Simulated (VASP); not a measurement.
# CaZrN2 (R-3m) in VASP: further runs, part 2 of 2

VASP 6.6.1. The steps go on from the part before.

## Step 3: Single point, r2SCAN (epitaxial xy strain +0.5%)

Input file POSCAR:

```
CaZrN2
1.0
    1.6632357080      0.9602695838      5.5849908432
   -1.6632357080      0.9602695838      5.5849908432
    0.0000000000     -1.9205391675      5.5849908432
Ca Zr N
1 1 2
Direct
    1.0000000000      0.0000000000      0.0000000000
    0.5000000000      0.5000000000      0.5000000000
    0.2381697441      0.2381697441      0.2381697441
    0.7618302559      0.7618302559      0.7618302559
```

Input file INCAR.step1:

```
  ALGO = Normal
  EDIFF = 1E-5
  ENCUT = 660
  GGA = PE
  GGA_COMPAT = False
  ISMEAR = 0
  LASPH = True
  LCHARG = False
  LREAL = False
  LWAVE = True
  NBANDS = 24
  NELM = 120
  PREC = Accurate
  SIGMA = 0.01
```

Input file INCAR.step2:

```
  ALGO = Normal
  EDIFF = 1E-6
  ENCUT = 660
  GGA_COMPAT = False
  ISIF = 2
  ISMEAR = 0
  ISTART = 1
  LASPH = True
  LCHARG = False
  LMIXTAU = True
  LREAL = False
  LWAVE = False
  METAGGA = R2SCAN
  NBANDS = 24
  NELM = 120
  PREC = Accurate
  SIGMA = 0.01
```

Input file KPOINTS:

```
k-points
0
Gamma
  10 10 10
```

Potentials or basis: VASP PAW PBE potentials, release 64 (Ca_sv, Zr_sv, N).

On the command line:

```bash
cat potpaw_PBE.64/Ca_sv/POTCAR potpaw_PBE.64/Zr_sv/POTCAR potpaw_PBE.64/N/POTCAR > POTCAR
cp INCAR.step1 INCAR
mpirun -np 1 vasp_std > vasp.out
cp INCAR.step2 INCAR
mpirun -np 1 vasp_std > vasp.out
```

OUTCAR:

```text
EDIFF = 1E-6
   ENCUT = 660
   ISIF = 2
   ISMEAR = 0
   ISTART = 1
   LASPH = True
   LREAL = False
   METAGGA = R2SCAN
   NELM = 120
   PREC = Accurate

 ion  position               nearest neighbor table
   1  0.000  0.000  0.000-   2 3.39   2 3.39   2 3.39   2 3.39   2 3.39   2 3.39
   2  0.500  0.500  0.500-   3 2.26   3 2.26   4 2.26   4 2.26   3 2.26   4 2.26   1 3.39   1 3.39
                             1 3.39   1 3.39   1 3.39   1 3.39
   3  0.238  0.238  0.238-   2 2.26   2 2.26   2 2.26
   4  0.762  0.762  0.762-   2 2.26   2 2.26   2 2.26
[... 851 lines left out ...]
  --------------------------------------------------------------------------------------
  -------------------------------------------------------------------------------------
  Total       -0.5068167     -0.5068167      0.2685933      0.0000000      0.0000000      0.0000000
  in kB      -15.1719291    -15.1719291      8.0405373      0.0000000      0.0000000      0.0000000
  external PRESSURE =      -7.4344403 kB  Pullay stress =       0.0000000 kB

 VOLUME and BASIS-vectors are now :
 -----------------------------------------------------------------------------
  energy-cutoff  :      660.00
  volume of cell :       53.52
      direct lattice vectors                 reciprocal lattice vectors
     1.663235708  0.960269584  5.584990843     0.300618847  0.173562372  0.059683774
    -1.663235708  0.960269584  5.584990843    -0.300618847  0.173562372  0.059683774
     0.000000000 -1.920539168  5.584990843     0.000000000 -0.347124744  0.059683774

 POSITION                                       TOTAL-FORCE (eV/Angst)
 -----------------------------------------------------------------------------------
      0.00000      0.00000      0.00000        -0.000000     -0.000000     -0.000000
      0.00000      0.00000      8.37749         0.000000     -0.000000      0.000000
      0.00000      0.00000      3.99053        -0.000000     -0.000000     -0.025410
      0.00000      0.00000     12.76445        -0.000000      0.000000      0.025410
 -----------------------------------------------------------------------------------
    total drift:                                0.000000      0.000000      0.000000

  FREE ENERGIE OF THE ION-ELECTRON SYSTEM (eV)
  ---------------------------------------------------
  free  energy   TOTEN  =       -55.2286333037 eV

  energy  without entropy=      -55.2286333037  energy(sigma->0) =      -55.22863330
```

Wall time 33 min (1 thread of Intel Xeon Platinum 8488C (Sapphire Rapids), shared host); peak memory 0.53 GiB.

Results:

```yaml
Free_energy: -55.2286 eV
Pressure: -0.7 GPa
Largest_force: 0.025 eV/Å
Band_gap_on_the_k_mesh: 0.85 eV (least direct gap 1.49 eV)
```

Forces in eV/Å, atoms in the order of the input:
```
Ca   0.000  0.000  0.000
Zr   0.000  0.000  0.000
N    0.000  0.000 -0.025
N    0.000  0.000  0.025
```

Stress tensor (GPa, compression positive):
```
-1.52  0.00  0.00
 0.00 -1.52  0.00
 0.00  0.00  0.80
```

Levels at points of the mesh, in eV from the valence-band top:
| k point | band 13 | band 14 | band 15 | band 16 | band 17 | band 18 | band 19 | band 20 |
| --- | --- | --- | --- | --- | --- | --- | --- | --- |
| (0.00, 0.00, 0.00) | -3.00 | -0.22 | 0.00 | 0.00 | 2.98 | 2.98 | 3.44 | 5.11 |
| (0.50, 0.00, 0.00) | -2.43 | -2.35 | -1.67 | -1.10 | 2.52 | 3.80 | 5.30 | 5.43 |
| (0.50, 0.50, 0.00) | -2.56 | -2.17 | -0.66 | -0.65 | 0.85 | 5.31 | 5.34 | 6.18 |
| (0.50, 0.50, 0.50) | -2.78 | -2.09 | -0.57 | -0.57 | 3.30 | 3.30 | 4.00 | 4.48 |

Caveat: the cell differs from its parent crystal (epitaxial xy strain +0.5%); the PAW data sets were made with another functional, which shifts forces and pressure a little. A k mesh can miss the band edges.

## Step 4: Single point, r2SCAN (strain +1.0%)

Input file POSCAR:

```
CaZrN2
1.0
    1.6715105125      0.9650470444      5.6528369574
   -1.6715105125      0.9650470444      5.6528369574
    0.0000000000     -1.9300940887      5.6528369574
Ca Zr N
1 1 2
Direct
    1.0000000000      0.0000000000      0.0000000000
    0.5000000000      0.5000000000      0.5000000000
    0.2377232076      0.2377232076      0.2377232076
    0.7622767924      0.7622767924      0.7622767924
```

Input file INCAR.step1:

```
PREC     = Accurate       # precision mode
ENCUT    = 660            # plane-wave cutoff, eV
ISMEAR   = 0              # smearing method
SIGMA    = 0.01           # smearing width, eV
LREAL    = False          # projectors in reciprocal space
LASPH    = True           # aspherical terms in the spheres
NELM     = 120            # most SCF steps
NBANDS   = 24             # bands
GGA      = PE             # functional
ALGO     = Normal         # electronic algorithm
EDIFF    = 1E-5           # SCF threshold, eV
LWAVE    = True           # write WAVECAR
LCHARG   = False          # write CHGCAR
GGA_COMPAT= False
```

Input file INCAR.step2:

```
PREC     = Accurate       # precision mode
ENCUT    = 660            # plane-wave cutoff, eV
EDIFF    = 1E-6           # SCF threshold, eV
ISMEAR   = 0              # smearing method
SIGMA    = 0.01           # smearing width, eV
LREAL    = False          # projectors in reciprocal space
LASPH    = True           # aspherical terms in the spheres
NELM     = 120            # most SCF steps
ALGO     = Normal         # electronic algorithm
ISIF     = 2              # what is computed and relaxed
LWAVE    = False          # write WAVECAR
LCHARG   = True           # write CHGCAR
METAGGA  = R2SCAN         # meta-GGA
LMIXTAU  = True         
LELF     = True           # ELF
LVHAR    = True         
NBANDS   = 24             # bands
ISTART   = 1            
GGA_COMPAT= False
```

Input file KPOINTS:

```
regular mesh
0
Gamma
  10 10 10
```

On the command line:

```bash
cat potpaw_PBE.64/Ca_sv/POTCAR potpaw_PBE.64/Zr_sv/POTCAR potpaw_PBE.64/N/POTCAR > POTCAR
cp INCAR.step1 INCAR
mpirun -np 1 vasp_std > vasp.out
cp INCAR.step2 INCAR
mpirun -np 1 vasp_std > vasp.out
```

Wall time 26 min (1 thread of Intel Xeon Platinum 8488C (Sapphire Rapids), shared host); peak memory 0.54 GiB.

Results (log left out):

```yaml
Free_energy: -55.2131 eV
Pressure: -4.3 GPa
Largest_force: 0.022 eV/Å
Band_gap_on_the_k_mesh: 0.87 eV (least direct gap 1.53 eV)
```

Forces on the atoms (eV/Å):
```
Ca   0.000  0.000  0.000
Zr   0.000  0.000  0.000
N    0.000  0.000 -0.022
N    0.000  0.000  0.022
```

Stress tensor (GPa, compression positive):
```
-4.49  0.00  0.00
 0.00 -4.49  0.00
 0.00  0.00 -3.88
```

Levels at points of the mesh, in eV from the valence-band top:
```csv
k point,band 13,band 14,band 15,band 16,band 17,band 18,band 19,band 20
"(0.00, 0.00, 0.00)",-2.94,-0.26,0.00,0.00,2.95,2.95,3.34,4.89
"(0.50, 0.00, 0.00)",-2.39,-2.35,-1.66,-1.08,2.47,3.71,5.21,5.33
"(0.50, 0.50, 0.00)",-2.54,-2.20,-0.68,-0.66,0.87,5.22,5.24,5.96
"(0.50, 0.50, 0.50)",-2.73,-2.09,-0.53,-0.53,3.25,3.25,3.94,4.37
```

Caveat: the cell differs from its parent crystal (strain +1.0%); the cell stands under tension; the PAW data sets were made with another functional, which shifts forces and pressure a little. A k mesh can miss the band edges.

## Step 5: Overview

```tsv
cell	gap on the mesh (eV)	pressure (GPa)	largest force (eV/Å)
a = 5.914 Å, angles 32.5°, 4 atoms, atomic positions A	0.82	0.7	0.02
a = 5.906 Å, angles 32.7°, 4 atoms, atomic positions B	0.85	-0.7	0.03
a = 5.973 Å, angles 32.5°, 4 atoms, atomic positions C	0.87	-4.3	0.02
```

Alike in all rows: task single point; level r2SCAN; potentials or basis VASP PAW PBE potentials, release 64 (Ca_sv, Zr_sv, N); no spin polarisation; k mesh 10 × 10 × 10; cutoff (eV) 660; smearing gaussian 0.01 eV.

Caveats: the PAW data sets were made with another functional, which shifts forces and pressure a little; the cell stands under tension (at least some runs).

Absolute energies hang on the potentials; compare differences alone.
